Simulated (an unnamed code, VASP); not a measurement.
# In2O in two plane-wave programs

Aim: how closely do two programs agree when they are given the same cell, functional and k mesh? The cell is generated by rule, not measured, and may not be a known phase. The cell is taken from a series of runs on this material, whose earlier steps may have relaxed, scaled, displaced or heated it; both programs get it as it stands.

Program: the unnamed code. Level of theory: plane waves, with VASP 6.6.1 beside it; PBEsol. Results are calculated unless marked as measured.

The structure was built from a prototype and need not be the compound's stable phase.

## 1. Starting point

It takes space group Cmce (No. 64, orthorhombic). The conventional cell has a = 7.105 Å, b = 7.105 Å, c = 10.048 Å, α = 90.00°, β = 90.00°, γ = 90.00°. Nearest to O lie 4 In at 1.92 to 2.44 Å. Nearest to In lie 2 O at 2.20 Å. Nearest to In lie 2 O at 2.44 Å. Nearest to In lie 2 O at 1.92 Å. Farther neighbours and most contacts between anions are not listed.

## 2. The unnamed code: single point, PBEsol, pair 1

The unnamed code runs on its default PAW (the set named soft_2) files.

With cell and atoms fixed, the geometry can't cause a difference; cores, projectors, grids and the points listed under the comparison can.

input.yaml reads:

```yaml
crystal:
  lattice:
    - [5.0239327562, 0.0, 0.0]
    - [0.0, 5.0239327562, 0.0]
    - [0.0, 0.0, 10.0478655124]
  atoms:
    - { symbol: O, position: [-0.0450392513, 0.0450392513, 0.0] }
    - { symbol: O, position: [0.0450392513, -0.0450392513, 0.5] }
    - { symbol: O, position: [0.4549607487, 0.5450392513, 0.25] }
    - { symbol: O, position: [0.5450392513, 0.4549607487, 0.75] }
    - { symbol: In, position: [0.2533482606, 0.2466517394, 0.125] }
    - { symbol: In, position: [0.2466517394, 0.2533482606, 0.625] }
    - { symbol: In, position: [0.7533482606, 0.7466517394, 0.125] }
    - { symbol: In, position: [0.7466517394, 0.7533482606, 0.625] }
    - { symbol: In, position: [0.75, 0.25, 0.375] }
    - { symbol: In, position: [0.75, 0.25, 0.875] }
    - { symbol: In, position: [0.25, 0.75, 0.375] }
    - { symbol: In, position: [0.25, 0.75, 0.875] }
kpoints:
  mp_grid: { grid: [8, 8, 4] }
hamiltonian:
  xc: pbesol
scf:
  occupations: { method: methfessel_paxton, width: 0.2 }
output:
  forces: true
  stress: true
  eigenvalues: true
```

Command:

```bash
> dft run input.yaml --threads 8 --pin off --max-ram 14336MiB --backend cpu --events-out ev --progress --plain --runs-dir out
```

Numbers of over 12 decimals in the logs are rounded to 6 here.

Log:

```text
Engine: dft, x86_64-unknown-linux-gnu
Pseudopotentials: kind: paw
Pseudopotential: O, paw, valence charge 6, recommended cutoff 420 eV (normal), O.paw
Pseudopotential: In, paw, valence charge 13, recommended cutoff 420 eV (normal), In.paw
Functional definition: PBEsol
  exchange = pbesol_x
  correlation = pbesol_c
Crystal: 12 atoms, lattice volume = 253.607 Å³
Basis set: ecut = 420 eV, 5013 PW (Γ), exchange–correlation on 72×72×144 points (8 copies of the dense FFT grid, shifted against one another)
Bands: 77, of which v1, the nominal top of the filled ones, is band 64 counted from 1 (63 counted from 0)
Symmetry: 8 space group operations
Space group: Cmce (ITA 64), of the structure as read, at distance tolerance 6.3e-5 Å
k-points: 63 of 256
Non-local potential: O, projectors of the file, l = 0: 2, l = 1: 2, l = 2: 1
Non-local potential: In, projectors of the file, l = 0: 2, l = 1: 2, l = 2: 2, l = 3: 2
PAW form: soft (Blöchl's): semilocal exchange-correlation on the pseudo side does not see the compensation charge
PAW frozen core: O, regenerated for the run's functional, and the local potential with it (the file was generated under x = pbe(κ = 0.804, μ = 0.219515), c = pbe(β = 0.066725))
PAW frozen core: In, regenerated for the run's functional, and the local potential with it (the file was generated under x = pbe(κ = 0.804, μ = 0.219515), c = pbe(β = 0.066725))
PAW one-centre angular grid: O, 110 points (default); XC on 64 Gauss nodes
PAW one-centre angular grid: In, 590 points (default); XC on 64 Gauss nodes
Initial density: superposition of atomic densities (neutral atoms: chi_scale 0, normalization atom), corrected by the library's trained network
Initial wavefunctions: pseudopotential atomic-orbital guess
Functional: x = pbesol(κ = 0.804, μ = 0.123457), c = pbesol(β = 0.046)
SCF iter   1: F=—  HF=-46440.219611 eV  |F-HF|=—  |Δ(HF+E_count)|=         —  Δρ=1.29e-2  dr2=3.69e-1  ethr=1.77e-3  ⟨swp⟩=7.2  Hψ=18526  notcnv=0
preconditioner: auto → Kerker (q_TF=auto, 2.434 Å⁻¹)  [metal: Δε(μ)=0.014 eV  Ē_g=14.158 eV  σ=0.200 eV  W_gap=0.06  n_scr=54 (ndim 8)  ℏωp=26.4 eV  f_vac=0.000  D(μ)=5.30/eV (n_scr^D=38)]
SCF iter   2: F=—  HF=-46440.143841 eV  |F-HF|=—  |Δ(HF+E_count)|=   7.58e-2  S|Δr|=    0.00e0  Δρ=4.83e-3  dr2=6.54e-2  ethr=2.88e-4  ⟨swp⟩=1.3  Hψ=6522  notcnv=0
SCF iter   3: F=—  HF=-46440.132511 eV  |F-HF|=—  |Δ(HF+E_count)|=   1.13e-2  S|Δr|=    0.00e0  Δρ=1.22e-3  dr2=5.08e-3  ethr=5.11e-5  ⟨swp⟩=2.4  Hψ=7841  notcnv=0
SCF iter   4: F=—  HF=-46440.131514 eV  |F-HF|=—  |Δ(HF+E_count)|=   9.98e-4  S|Δr|=    0.00e0  Δρ=4.16e-4  dr2=4.50e-4  ethr=3.97e-6  ⟨swp⟩=2.0  Hψ=5836  notcnv=0
SCF iter   5: F=—  HF=-46440.131424 eV  |F-HF|=—  |Δ(HF+E_count)|=   8.95e-5  S|Δr|=    0.00e0  Δρ=8.58e-5  dr2=1.53e-5  ethr=3.51e-7  ⟨swp⟩=2.0  Hψ=8623  notcnv=0
SCF iter   6: F=—  HF=-46440.131566 eV  |F-HF|=—  |Δ(HF+E_count)|=   1.42e-4  S|Δr|=    0.00e0  Δρ=3.28e-5  dr2=1.97e-6  ethr=1.20e-8  ⟨swp⟩=2.0  Hψ=8370  notcnv=0
SCF iter   7: F=—  HF=-46440.131566 eV  |F-HF|=—  |Δ(HF+E_count)|=   2.80e-7  S|Δr|=    0.00e0  Δρ=8.49e-6  dr2=1.92e-7  ethr=1.54e-9  ⟨swp⟩=2.0  Hψ=8613  notcnv=0
SCF iter   8: F=-46440.131566 eV  HF=-46440.131566 eV  |F-HF|=7.76e-9  |Δ(HF+E_count)|=   2.34e-8  S|Δr|=    0.00e0  Δρ=2.02e-6  dr2=1.16e-8  ethr=7.81e-11  ⟨swp⟩=10.2  Hψ=20122  notcnv=0
SCF 1 converged in 8 iterations: F = -46440.131566 eV  dr2 = 1.16e-8
  greatest PAW one-centre occupation: 0.986 electrons in one spin orbital (limit 2), on the In atom at site 7 (counted from 0), in its partial waves of l = 2
SCF converged after 8 iterations
Stability not checked: this state was not tested for a lower state beside it, because cold or Methfessel-Paxton smearing, or corrected tetrahedra, fill the levels in a way that the test cannot read (fill_not_monotonic; see scf.lower_state_search)
Free energy (F): -46440.131566 eV
Harris-Foulkes:  -46440.131566 eV  (|F-HF|=7.76e-9)
Internal energy: -46440.128595 eV  (E = F + TS)
E sigma→0 (E₀):  -46440.130823 eV
Entropy (-TS):   -0.002971 eV (-0.248 meV/atom)
Fermi energy:    8.902094 eV
--- Per-component energies (eV) ---
  E_band       = -331.957839
  E_kinetic    = 2639.606595
  E_local      = -10875.392564  (includes V_loc(G=0)·N_el)
  E_nonlocal   = 3147.170196
  E_hartree    = 4242.432683
  E_xc         = -1994.905586
  E_vxc        = -1166.905476  (∫ρ·V_xc dr)
  E_paw        = -33280.093297  (= ΣΔE_a)
  E_vpaw       = -2561.321287  (= ΣTr[D̂ρ^β])
  E_aug_tail   = 0.009703  (compensation charges beyond the density's cutoff)
  E_ewald      = -10320.984697
  E_core_change = 2.028372  (= ΣΔE_core)
  E_smearing   = -0.002971  (= −TS)
  E_closure    = -0.000000  (closes the sum)
  Σ components = -46440.131566   (vs F -46440.131566, Δ=0.00e0)
--- Forces (eV/Å), atoms counted from 1 ---
  atom   1  O      0.53236161    -0.53236161     0.83175927
  atom   2  O     -0.53236161     0.53236161     0.83175927
  atom   3  O      0.53236161    -0.53236161    -0.83175927
  atom   4  O     -0.53236161     0.53236161    -0.83175927
  atom   5  In     0.20013999    -0.20013999    -0.00000000
  atom   6  In    -0.20013999     0.20013999     0.00000000
  atom   7  In     0.20013999    -0.20013999    -0.00000000
  atom   8  In    -0.20013999     0.20013999     0.00000000
  atom   9  In     0.00000000     0.00000000     0.00000000
  atom  10  In     0.00000000     0.00000000     0.00000000
  atom  11  In     0.00000000     0.00000000     0.00000000
  atom  12  In     0.00000000     0.00000000     0.00000000
  max |Σ_I F_I| component: 2.78e-16 eV/Å
--- Stress (GPa, compression-positive) ---
        2.958175      -1.702653       0.000000
       -1.702653       2.958175       0.000000
        0.000000       0.000000       3.327458
  P = ⅓ Tr σ = 3.0813 GPa (30.813 kbar)
--- Band table (eV; the first three rows and the last of 63) ---
  k-point 0: bands = [... 60 lower, 7.1314, 8.6071, 8.8528, 8.8789, 9.6151, 10.2899, 10.4303, 11.3001, ... 9 higher]
  k-point 1: bands = [... 60 lower, 7.2642, 7.9980, 9.0106, 9.5559, 9.6850, 10.2593, 10.2683, 10.8329, ... 9 higher]
  k-point 2: bands = [... 60 lower, 7.4566, 7.4566, 9.5154, 9.5154, 9.8313, 9.8313, 10.7286, 10.7286, ... 9 higher]
  k-point 62: bands = [... 60 lower, 8.1957, 8.1957, 8.3444, 8.3444, 8.7873, 8.7873, 9.2965, 9.2965, ... 9 higher]
```

The job ended after 6 s (8 threads of Intel Xeon Platinum 8488C (Sapphire Rapids), shared host; peak memory 1.8 GiB).

Reading the cycles: dr2 is the Hartree energy of the density residual (eV), the measure of convergence; HF is the Harris–Foulkes estimate of the energy, which meets the free energy F at convergence.

The run ends at a pressure of 3.08 GPa, with forces up to 1.1 eV/Å.

## 3. VASP: single point, PBEsol, pair 1

The same cell, functional, mesh and smearing now go to VASP, with its own data sets.

Lines of VASP's logs that name or quote its potential files are left out.

INCAR reads:

```
SYSTEM = In2O
PREC = Accurate
ENCUT = 600
EDIFF = 1E-06
NELM = 120
ISMEAR = 1
SIGMA = 0.2
LREAL = .FALSE.
ALGO = Normal
GGA = PS
NBANDS = 79
LORBIT = 11
LWAVE = .FALSE.
LCHARG = .FALSE.
ISIF = 2
LASPH = .TRUE.
GGA_COMPAT = .FALSE.
KPAR = 2
```

POSCAR reads:

```
In2O
1.0
    5.0239327562      0.0000000000      0.0000000000
    0.0000000000      5.0239327562      0.0000000000
    0.0000000000      0.0000000000     10.0478655124
O In
4 8
Direct
    0.9549607487      0.0450392513      0.0000000000
    0.0450392513      0.9549607487      0.5000000000
    0.4549607487      0.5450392513      0.2500000000
    0.5450392513      0.4549607487      0.7500000000
    0.2533482606      0.2466517394      0.1250000000
    0.2466517394      0.2533482606      0.6250000000
    0.7533482606      0.7466517394      0.1250000000
    0.7466517394      0.7533482606      0.6250000000
    0.7500000000      0.2500000000      0.3750000000
    0.7500000000      0.2500000000      0.8750000000
    0.2500000000      0.7500000000      0.3750000000
    0.2500000000      0.7500000000      0.8750000000
```

KPOINTS reads:

```
Automatic mesh
0
Gamma
8 8 4
0 0 0
```

PAW data sets: O and In_d (PBE family, release 64).

Command:

```bash
> mpirun -np 2 vasp_std
```

Log:

```text
[banner, memory and clock lines left out]
running    2 mpi-ranks, on    1 nodes
 distrk:  each k-point on    1 cores,    2 groups
 distr:  one band on    1 cores,    1 groups

 POSCAR found type information on POSCAR O In
 POSCAR found :  2 types and      12 ions
|                                                                             |
|               ----> ADVICE to this user running VASP <----                  |
|                                                                             |
|     You enforced a specific xc type in the INCAR file but a different       |
|     [... a line on the potential file left out ...]
|     I HOPE YOU KNOW WHAT YOU ARE DOING!                                     |
|                                                                             |

 LDA part: xc-table for (Slater+PW92), standard interpolation
 POSCAR, INCAR and KPOINTS ok, starting setup
 FFT: planning ... GRIDC
 FFT: planning ... GRID_SOFT
 FFT: planning ... GRID
 WAVECAR not read
 entering main loop
       N       E                     dE             d eps       ncg     rms          rms(c)
DAV:   1     0.174578618207E+04    0.17458E+04   -0.62299E+04 10115   0.241E+03
DAV:   2     0.322347174498E+03   -0.14234E+04   -0.13736E+04  9954   0.659E+02
DAV:   3    -0.102614159625E+02   -0.33261E+03   -0.31378E+03 10613   0.276E+02
DAV:   4    -0.562282538912E+02   -0.45967E+02   -0.44537E+02 12693   0.943E+01
DAV:   5    -0.576671429642E+02   -0.14389E+01   -0.14303E+01 11972   0.184E+01    0.215E+01
DAV:   6    -0.486463812203E+02    0.90208E+01   -0.41317E+01 14118   0.427E+01    0.236E+01
DAV:   7    -0.486170681729E+02    0.29313E-01   -0.79382E+00 12563   0.128E+01    0.631E+00
DAV:   8    -0.484622515510E+02    0.15482E+00   -0.18809E+00 14716   0.517E+00    0.326E+00
DAV:   9    -0.484167054549E+02    0.45546E-01   -0.24493E-01 13004   0.409E+00    0.157E+00
DAV:  10    -0.483950627375E+02    0.21643E-01   -0.66428E-02 12696   0.173E+00    0.496E-01
DAV:  11    -0.483950927942E+02   -0.30057E-04   -0.29014E-02 14094   0.662E-01    0.227E-01
DAV:  12    -0.483950189636E+02    0.73831E-04   -0.13297E-03 13444   0.220E-01    0.139E-01
DAV:  13    -0.483949834966E+02    0.35467E-04   -0.18386E-04 14301   0.656E-02    0.570E-02
DAV:  14    -0.483949624688E+02    0.21028E-04   -0.48271E-05 12700   0.356E-02    0.202E-02
DAV:  15    -0.483949604292E+02    0.20396E-05   -0.16472E-05 11758   0.166E-02    0.913E-03
DAV:  16    -0.483949602391E+02    0.19011E-06   -0.10290E-06  6813   0.741E-03
   1 F= -.48394960E+02 E0= -.48393998E+02  d E =-.288575E-02
```

Hardware: 2 MPI ranks of Intel Xeon 6975P-C (Granite Rapids), shared host.

From OUTCAR (step 3):

```text
ion  position               nearest neighbor table
   1  0.955  0.045  0.000-  10 1.92   7 2.20   5 2.20  12 2.44
   2  0.045  0.955  0.500-  11 1.92   8 2.20   6 2.20   9 2.44
   3  0.455  0.545  0.250-  11 1.92   7 2.20   5 2.20   9 2.44
   4  0.545  0.455  0.750-  10 1.92   8 2.20   6 2.20  12 2.44
   5  0.253  0.247  0.125-   1 2.20   3 2.20   9 3.54  10 3.54  11 3.54  12 3.54   7 3.55   7 3.55
                             7 3.55   7 3.55  11 3.56   9 3.56  10 3.56  12 3.56
   6  0.247  0.253  0.625-   2 2.20   4 2.20   9 3.54  10 3.54  11 3.54  12 3.54   8 3.55   8 3.55
                             8 3.55   8 3.55  11 3.56  12 3.56   9 3.56  10 3.56
   7  0.753  0.747  0.125-   1 2.20   3 2.20   9 3.54  10 3.54  11 3.54  12 3.54   5 3.55   5 3.55
                             5 3.55   5 3.55   9 3.56  11 3.56  12 3.56  10 3.56
   8  0.747  0.753  0.625-   2 2.20   4 2.20   9 3.54  10 3.54  11 3.54  12 3.54   6 3.55   6 3.55
                             6 3.55   6 3.55   9 3.56  10 3.56  11 3.56  12 3.56
   9  0.750  0.250  0.375-   2 2.44   3 2.44   5 3.54   6 3.54   7 3.54   8 3.54  11 3.55  11 3.55
                            11 3.55  11 3.55   8 3.56   6 3.56   5 3.56   7 3.56
  10  0.750  0.250  0.875-   1 1.92   4 1.92   5 3.54   6 3.54   7 3.54   8 3.54  12 3.55  12 3.55
                            12 3.55  12 3.55   8 3.56   6 3.56   5 3.56   7 3.56
  11  0.250  0.750  0.375-   2 1.92   3 1.92   5 3.54   6 3.54   7 3.54   8 3.54   9 3.55   9 3.55
                             9 3.55   9 3.55   6 3.56   8 3.56   7 3.56   5 3.56
  12  0.250  0.750  0.875-   1 2.44   4 2.44   5 3.54   6 3.54   7 3.54   8 3.54  10 3.55  10 3.55
                            10 3.55  10 3.55   6 3.56   8 3.56   7 3.56   5 3.56

  LATTYP: Found a simple tetragonal cell.
 ALAT       =     5.0239327562
 C/A-ratio  =     2.0000000000

 Subroutine GETGRP returns: Found  8 space group operations
 (whereof  2 operations were pure point group operations)

The static configuration has the point symmetry C_1h.
 The point group associated with its full space group is D_2h.

 Found     63 irreducible k-points:

   k-points           NKPTS =     63   k-points in BZ     NKDIM =     63   number of bands    NBANDS=     79

   dimension x,y,z NGX =    40 NGY =   40 NGZ =   80
   dimension x,y,z NGXF=    80 NGYF=   80 NGZF=  160

   ENCUT  =  600.0 eV  44.10 Ry    6.64 a.u.  10.03 10.03 20.07*2*pi/ulx,y,z

   NELECT =     128.0000    total number of electrons

 k-points in reciprocal lattice and weights: Automatic mesh
   0.00000000  0.00000000  0.00000000       0.004
   0.12500000  0.00000000  0.00000000       0.016
   0.25000000  0.00000000  0.00000000       0.016
   0.37500000  0.00000000  0.00000000       0.016
   0.50000000  0.00000000  0.00000000       0.008
   0.12500000  0.12500000  0.00000000       0.008
  -0.12500000  0.12500000  0.00000000       0.008
   0.25000000  0.12500000  0.00000000       0.016
  -0.12500000  0.25000000  0.00000000       0.016
[...]
0.50000000  0.37500000  0.50000000       0.016
   0.50000000  0.50000000  0.50000000       0.004

 average (electrostatic) potential at core
       1 -69.6647       2 -69.6647       3 -69.6647       4 -69.6647       5 -94.6131
       6 -94.6131       7 -94.6131       8 -94.6131       9 -94.4795      10 -95.0859
      11 -95.0859      12 -94.4795

 E-fermi :   6.2776

 k-point     1 :       0.0000    0.0000    0.0000
  band No.  band energies     occupation
    ...
     60       4.3736      2.00000
     61       4.5034      2.00000
     62       5.9862      2.05901
     63       6.2249      1.42971
     64       6.2580      1.16556
     65       6.9885     -0.00001
     66       7.6621     -0.00000
     67       7.8086     -0.00000
     68       8.6770     -0.00000
     69       8.9002     -0.00000
    ...

 k-point     2 :       0.1250    0.0000    0.0000
  band No.  band energies     occupation
    ...
     59       3.7986      2.00000
     60       4.5548      2.00000
     61       4.6649      2.00000
     62       5.7935      2.00328
     63       5.8144      2.00506
     64       6.6490     -0.02470
     65       6.9837     -0.00001
     66       7.5249     -0.00000
     67       7.8088     -0.00000
     68       8.4162     -0.00000
    ...

 k-point     3 :       0.2500    0.0000    0.0000
  band No.  band energies     occupation
    ...
     59       3.6418      2.00000
     60       4.8707      2.00000
     61       4.9357      2.00000
     62       5.4578      2.00000
     63       5.5385      2.00000
     64       6.8932     -0.00012
     65       6.9593     -0.00002
     66       7.4475     -0.00000
     67       7.9198     -0.00000
     68       8.1014     -0.00000
    ...

  Total        4.8283859      4.8283859      5.4689036     -2.7189712      0.0000000      0.0000000
  in kB       30.5036006     30.5036006     34.5501073    -17.1772544      0.0000000      0.0000000
  external PRESSURE =      31.8524362 kB  Pullay stress =       0.0000000 kB

  energy-cutoff  :      600.00
  volume of cell :      253.61
      direct lattice vectors                 reciprocal lattice vectors
     5.023932756  0.000000000  0.000000000     0.199047250  0.000000000  0.000000000
     0.000000000  5.023932756  0.000000000     0.000000000  0.199047250  0.000000000
     0.000000000  0.000000000 10.047865512     0.000000000  0.000000000  0.099523625

 POSITION                                       TOTAL-FORCE (eV/Angst)
 -----------------------------------------------------------------------------------
      4.79766      0.22627      0.00000         0.554372     -0.554372      0.845477
      0.22627      4.79766      5.02393        -0.554372      0.554372      0.845477
      2.28569      2.73824      2.51197         0.554372     -0.554372     -0.845477
      2.73824      2.28569      7.53590        -0.554372      0.554372     -0.845477
      1.27280      1.23916      1.25598         0.205109     -0.205109     -0.000000
      1.23916      1.27280      6.27992        -0.205109      0.205109     -0.000000
      3.78477      3.75113      1.25598         0.205109     -0.205109     -0.000000
      3.75113      3.78477      6.27992        -0.205109      0.205109     -0.000000
      3.76795      1.25598      3.76795         0.000000      0.000000     -0.000000
      3.76795      1.25598      8.79188        -0.000000     -0.000000     -0.000000
      1.25598      3.76795      3.76795         0.000000     -0.000000     -0.000000
      1.25598      3.76795      8.79188         0.000000      0.000000     -0.000000
 -----------------------------------------------------------------------------------
    total drift:                               -0.000000     -0.000000     -0.000000

  FREE ENERGIE OF THE ION-ELECTRON SYSTEM (eV)
  ---------------------------------------------------
  free  energy   TOTEN  =       -48.3949602391 eV

  energy  without entropy=      -48.3920744863  energy(sigma->0) =      -48.39399832

 total charge
# of ion       s       p       d       tot
------------------------------------------
    1        1.591   3.402   0.000   4.992
    2        1.591   3.402   0.000   4.992
    3        1.591   3.402   0.000   4.992
    4        1.591   3.402   0.000   4.992
    5        0.893   0.482   9.910  11.285
    6        0.893   0.482   9.910  11.285
    7        0.893   0.482   9.910  11.285
    8        0.893   0.482   9.910  11.285
    9        0.979   0.413   9.870  11.261
   10        0.818   0.699   9.994  11.511
   11        0.818   0.699   9.994  11.511
   12        0.979   0.413   9.870  11.261
--------------------------------------------------
tot         13.528  17.759  79.368 110.655

[... 3 further parts left out ...]
```

The run ends at a pressure of 3.19 GPa, with forces up to 1.2 eV/Å.

## 4. Comparison

Known differences besides the potentials themselves: the cutoff is 420 eV in the unnamed code and 600 eV in VASP; the unnamed code makes its cores anew for this functional, VASP keeps those of its PBE data sets. Total energies have different zeros and are not compared.

Both answers:

```
      quantity  unnamed  VASP  difference
pressure (GPa)    3.08  3.19       -0.10
```

Forces on 7 of the 12 atoms, those with the largest forces and the largest differences (eV/Å; atoms numbered as in POSCAR):

```
atom        unnamed x, y, z           VASP x, y, z
  O1   0.532, -0.532, 0.832   0.554, -0.554, 0.845
  O2   -0.532, 0.532, 0.832   -0.554, 0.554, 0.845
  O3  0.532, -0.532, -0.832  0.554, -0.554, -0.845
  O4  -0.532, 0.532, -0.832  -0.554, 0.554, -0.845
 In5   0.200, -0.200, 0.000   0.205, -0.205, 0.000
 In6   -0.200, 0.200, 0.000   -0.205, 0.205, 0.000
 In7   0.200, -0.200, 0.000   0.205, -0.205, 0.000
```

The forces differ by 12 meV/Å r.m.s., which is 2.9 % of the r.m.s. force of 0.396 eV/Å (both taken over all components).

(Continued in part 2 of 2.)

[Lines on the potential files, build, host, timing and source positions are cut from VASP's logs without a mark.]

[Logs are printed without paths, hosts, clocks, repeated set-up lines and the standing remarks that a program may print on its own settings, such as how far it seeks lower states.]

[Hosts, paths, dates, database ids (printed as entryN), source tags and the programs' standing remarks are cut or masked in the printed files.]

[VASP runs that did not converge can be left out without a line of their own.]
